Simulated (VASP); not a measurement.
# TcS2 (R-3m) in VASP: notebook, part 3 of 3

VASP 6.6.1.

## 5. Single point, LDA+U, collinear spin, random start

INCAR

```
PREC = Accurate
ENCUT = 520
EDIFF = 1E-6
ISMEAR = 0
SIGMA = 0.05
LREAL = False
LASPH = True
NELM = 60
ALGO = Normal
ISIF = 2
LWAVE = False
LCHARG = False
ISPIN = 2
MAGMOM = -0.32 0 0
LORBIT = 11
LMAXMIX = 4
LDAU = True
LDAUTYPE = 2
LDAUL = 2 -1
LDAUU = 6 0
LDAUJ = 0 0
LDAUPRINT = 1
```

KPOINTS

```
regular mesh
0
Gamma
  6 6 6
```

POSCAR

```
TcS2
1.0
    1.8329162900      1.0582347200      5.5415962700
   -1.8329162900      1.0582347200      5.5415962700
    0.0000000000     -2.1164694300      5.5415962700
Tc S
1 2
Direct
    0.0000000000      0.0000000000      0.0000000000
    0.2520000000      0.2520000000      0.2520000000
    0.7480000000      0.7480000000      0.7480000000
```

Potentials or basis: VASP PAW LDA potentials, release 64 (Tc_pv, S).

Launch:

```
$ cat potpaw_LDA.64/Tc_pv/POTCAR potpaw_LDA.64/S/POTCAR > POTCAR
$ mpirun -np 1 vasp_std > vasp.out
```

OUTCAR:

```text
PREC = Accurate
   ENCUT = 520
   EDIFF = 1E-6
   ISMEAR = 0
   LREAL = False
   LASPH = True
   NELM = 60
   ISIF = 2
   ISPIN = 2
   LORBIT = 11

 ion  position               nearest neighbor table
   1  0.000  0.000  0.000-   3 2.51   3 2.51   2 2.51   2 2.51   3 2.51   2 2.51
   2  0.252  0.252  0.252-   1 2.51   1 2.51   1 2.51
   3  0.748  0.748  0.748-   1 2.51   1 2.51   1 2.51

  LATTYP: Found a trigonal (rhomboedric) cell.
 ALAT       =     5.9320091089
 COS(alpha) =     0.8090535268

  Lattice vectors:

 A1 = (   1.8329162900,   1.0582347200,   5.5415962700)
 A2 = (  -1.8329162900,   1.0582347200,   5.5415962700)
 A3 = (   0.0000000000,  -2.1164694300,   5.5415962700)

Analysis of symmetry for initial positions (statically):
=====================================================================
 Subroutine PRICEL returns:
 Original cell was already a primitive cell.

 Routine SETGRP: Setting up the symmetry group for a
 trigonal (rhombohedral) supercell.

 Subroutine GETGRP returns: Found 12 space group operations
 (whereof 12 operations were pure point group operations)
 out of a pool of 12 trial point group operations.

The static configuration has the point symmetry D_3d.

Analysis of symmetry for dynamics (positions and initial velocities):
=====================================================================
 Subroutine PRICEL returns:
 Original cell was already a primitive cell.

 Routine SETGRP: Setting up the symmetry group for a
 trigonal (rhombohedral) supercell.

 Subroutine GETGRP returns: Found 12 space group operations
 (whereof 12 operations were pure point group operations)
 out of a pool of 12 trial point group operations.

[... 189 lines left out ...]
  o =  0.9167  v =  0.0000  0.0000  0.0000  0.0000  0.0000  0.0000 -0.5983 -0.0000  0.0000  0.8013      0.0000  0.0000  0.0000  0.0000  0.0000  0.0000  0.0000  0.0000  0.0000  0.0000
  o =  0.9184  v =  0.0000  0.0000  0.0000  0.0000  0.0000  0.0000 -0.0000  1.0000  0.0000  0.0000      0.0000  0.0000  0.0000  0.0000  0.0000  0.0000  0.0000  0.0000  0.0000  0.0000

 number of electron      24.9999999 magnetization      -2.9997804

 Free energy of the ion-electron system (eV)
  ---------------------------------------------------
  ext. energy  EPLUGINS =         0.00000000
  ---------------------------------------------------
  free energy    TOTEN  =       -16.20741772 eV

  energy without entropy =      -16.20741772  energy(sigma->0) =      -16.20741772

 E-fermi :   5.0932     XC(G=0): -10.1836

 val. band max:        4.8587269225   @ k =   0.0000   0.0000   0.0000
 cond. band min:       5.4813033817   @ k =   0.5000   0.5000   0.0000
 fundamental gap:      0.6225764592
 Fermi energy:         5.0931984095

 spin component 1

 k-point     1 :       0.0000    0.0000    0.0000
  band No.  band energies     occupation
      1     -33.8564      1.00000
      2     -33.8564      1.00000
      3     -33.8552      1.00000
      4      -8.6541      1.00000
      5      -6.8858      1.00000
      6      -0.0654      1.00000
[... 895 lines left out ...]
      5      -7.2440      1.00000
      6      -1.5128      1.00000
[... 8 lines left out ...]
     15       6.4528      0.00000
     16       6.6896      0.00000

 [... further k-points ...]
[... 5 lines left out ...]
  --------------------------------------------------------------------------------------
  -------------------------------------------------------------------------------------
  Total       -3.7544921     -3.7544922     -1.8702044      0.0000000     -0.0000000      0.0000000
  in kB      -93.2719405    -93.2719411    -46.4610349      0.0000000     -0.0000000      0.0000000
  external PRESSURE =     -77.6683055 kB  Pullay stress =       0.0000000 kB

 VOLUME and BASIS-vectors are now :
 -----------------------------------------------------------------------------
  energy-cutoff  :      520.00
  volume of cell :       64.49
      direct lattice vectors                 reciprocal lattice vectors
     1.832916290  1.058234720  5.541596270     0.272789326  0.157494991  0.060151140
    -1.832916290  1.058234720  5.541596270    -0.272789326  0.157494991  0.060151140
     0.000000000 -2.116469430  5.541596270     0.000000000 -0.314989981  0.060151140

 POSITION                                       TOTAL-FORCE (eV/Angst)
 -----------------------------------------------------------------------------------
      0.00000      0.00000      0.00000        -0.000000     -0.000000     -0.000000
      0.00000      0.00000      4.18945         0.000000      0.000000      0.709684
      0.00000      0.00000     12.43534         0.000000     -0.000000     -0.709684
 -----------------------------------------------------------------------------------
    total drift:                               -0.000000      0.000000     -0.000000

  FREE ENERGIE OF THE ION-ELECTRON SYSTEM (eV)
  ---------------------------------------------------
  free  energy   TOTEN  =       -16.2074177189 eV

  energy  without entropy=      -16.2074177189  energy(sigma->0) =      -16.20741772

 total charge

# of ion       s       p       d       tot
------------------------------------------
    1        0.358   6.407   4.760  11.524
    2        1.353   2.317   0.000   3.670
    3        1.353   2.317   0.000   3.670
--------------------------------------------------
tot          3.063  11.041   4.760  18.864

 magnetization (x)

# of ion       s       p       d       tot
------------------------------------------
    1       -0.044  -0.048  -3.018  -3.109
    2       -0.002   0.078   0.000   0.076
    3       -0.002   0.078   0.000   0.076
--------------------------------------------------
tot         -0.048   0.109  -3.018  -2.957
```

Run time: 2.5 min. Hardware: 1 thread of Intel Xeon Platinum 8375C at 2.90GHz (Ice Lake), shared host; peak memory 0.28 GiB.

What came out:

```
Free energy                                           : -16.2074 eV
Pressure                                              : -7.8 GPa
Largest force                                         : 0.710 eV/Å
Band gap on the k mesh                                : 0.62 eV, indirect (least direct gap 1.17 eV)
Net moment                                            : -3.00 μB per cell
Site moments                                          : Tc -3.11; S +0.08 μB
Valence electrons inside the program's atomic spheres : Tc 11.52; S 3.67
```

Forces in eV/Å, atoms in the order of the input:
```
Tc   0.000  0.000  0.000
S    0.000  0.000  0.710
S    0.000  0.000 -0.710
```

Levels at points of the mesh, in eV from the valence-band top:
Spin up:
| k point | band 7 | band 8 | band 9 | band 10 | band 11 | band 12 | band 13 | band 14 | band 15 | band 16 |
| --- | --- | --- | --- | --- | --- | --- | --- | --- | --- | --- |
| (0.00, 0.00, 0.00) | -3.60 | -3.60 | -0.59 | -0.59 | -0.03 | 1.17 | 1.17 | 2.29 | 3.49 | 3.49 |
| (0.50, 0.00, 0.00) | -3.64 | -3.33 | -3.26 | -2.11 | -1.81 | 1.19 | 2.11 | 2.43 | 3.59 | 3.71 |
| (0.50, 0.50, 0.00) | -4.13 | -3.13 | -2.15 | -2.14 | -1.42 | 0.62 | 2.22 | 2.52 | 3.98 | 4.06 |
| (0.50, 0.50, 0.50) | -3.53 | -3.33 | -2.23 | -0.82 | -0.82 | 1.15 | 1.15 | 2.07 | 3.73 | 3.73 |
Spin down:
| k point | band 10 | band 11 | band 12 | band 13 | band 14 | band 15 | band 16 |
| --- | --- | --- | --- | --- | --- | --- | --- |
| (0.00, 0.00, 0.00) | -4.34 | -2.49 | -0.59 | -0.59 | 0.00 | 2.11 | 2.11 |
| (0.50, 0.00, 0.00) | -3.73 | -3.49 | -2.44 | -2.17 | -1.89 | 1.59 | 1.74 |
| (0.50, 0.50, 0.00) | -3.93 | -3.22 | -2.81 | -2.22 | -1.46 | 2.30 | 2.42 |
| (0.50, 0.50, 0.50) | -4.30 | -2.20 | -1.50 | -0.82 | -0.82 | 2.30 | 2.30 |

Eigenvalues of the final occupation matrices:
| site | spin | trace | eigenvalues |
| --- | --- | --- | --- |
| site 1 d | 1 | 0.88 | 0.07 0.07 0.07 0.34 0.34 |
| site 1 d | 2 | 3.92 | 0.58 0.58 0.92 0.92 0.92 |

## 6. Single point, LDA+U, collinear spin, ferromagnetic start

INCAR

```
ALGO     = Normal         # electronic algorithm
EDIFF    = 1E-6           # SCF threshold, eV
ENCUT    = 520            # plane-wave cutoff, eV
ISIF     = 2              # what is computed and relaxed
ISMEAR   = 0              # smearing method
ISPIN    = 2              # spin polarisation
LASPH    = T              # aspherical terms in the spheres
LCHARG   = F              # write CHGCAR
LDAU     = T              # DFT+U
LDAUJ    = 0 0          
LDAUL    = 2 -1           # shell
LDAUPRINT= 1            
LDAUTYPE = 2            
LDAUU    = 6 0            # U, eV
LMAXMIX  = 4              # l up to which the mixer works
LORBIT   = 11             # projections on sites
LREAL    = F              # projectors in reciprocal space
LWAVE    = F              # write WAVECAR
MAGMOM   = 0.5 0 0        # initial moments
NELM     = 100            # most SCF steps
NUPDOWN  = 4              # fixed moment
PREC     = Accurate       # precision mode
SIGMA    = 0.05           # smearing width, eV
```

KPOINTS

```
k-points
0
Gamma
  6 6 6
```

POSCAR is that of step 5.

Potentials or basis: VASP PAW LDA potentials, release 64 (Tc_pv, S).

Launch:

```
$ cat potpaw_LDA.64/Tc_pv/POTCAR potpaw_LDA.64/S/POTCAR > POTCAR
$ mpirun -np 1 vasp_std > vasp.out
```

Run time: 2.1 min. Hardware: 1 thread of Intel Xeon Platinum 8375C at 2.90GHz (Ice Lake), shared host; peak memory 0.28 GiB.

The run converged. Its results:

```
Free energy                                           : -15.2924 eV
Pressure                                              : -3.7 GPa
Largest force                                         : 0.145 eV/Å
Net moment                                            : 4.00 μB per cell
Site moments                                          : Tc +3.46; S +0.11 μB
Valence electrons inside the program's atomic spheres : Tc 11.59; S 3.65
```

Forces in eV/Å, atoms in the order of the input:
```
Tc   0.000  0.000  0.000
S    0.000  0.000  0.145
S    0.000  0.000 -0.145
```

Eigenvalues of the final occupation matrices:
```
    site  spin  trace               eigenvalues
site 1 d     1   4.13  0.69 0.69 0.91 0.91 0.92
site 1 d     2   0.76  0.06 0.06 0.06 0.29 0.29
```

Caveat: the moment is held away from its start; the total moment is fixed, so each spin has its own Fermi level.

## 7. Summary

| spin | U | fixed moment (μB) | gap on the mesh (eV) | pressure (GPa) | moment (μB) | largest force (eV/Å) |
| --- | --- | --- | --- | --- | --- | --- |
| non-collinear, random start | Tc d U = 7 eV | - | 0.76 | -6.7 | 3.00 | 0.59 |
| collinear, ferromagnetic start | Tc d U = 6 eV | - | 0.62 | -7.8 | 3.00 | 0.71 |
| collinear, random start | Tc d U = 6 eV | - | 0.62 | -7.8 | 3.00 | 0.71 |
| collinear, ferromagnetic start | Tc d U = 6 eV | 4 | - | -3.7 | 4.00 | 0.15 |

Alike in all rows: task single point; level LDA+U; potentials or basis VASP PAW LDA potentials, release 64 (Tc_pv, S); cell as given; k mesh 6 × 6 × 6; cutoff (eV) 520; smearing gaussian 0.05 eV.

On the cell as given the gap runs from 0.62 eV (LDA+U) to 0.76 eV (LDA+U).

Caveats: the moment is held away from its start (some runs); the total moment is fixed, so each spin has its own Fermi level (some runs).

Absolute energies hang on the potentials; compare differences alone.
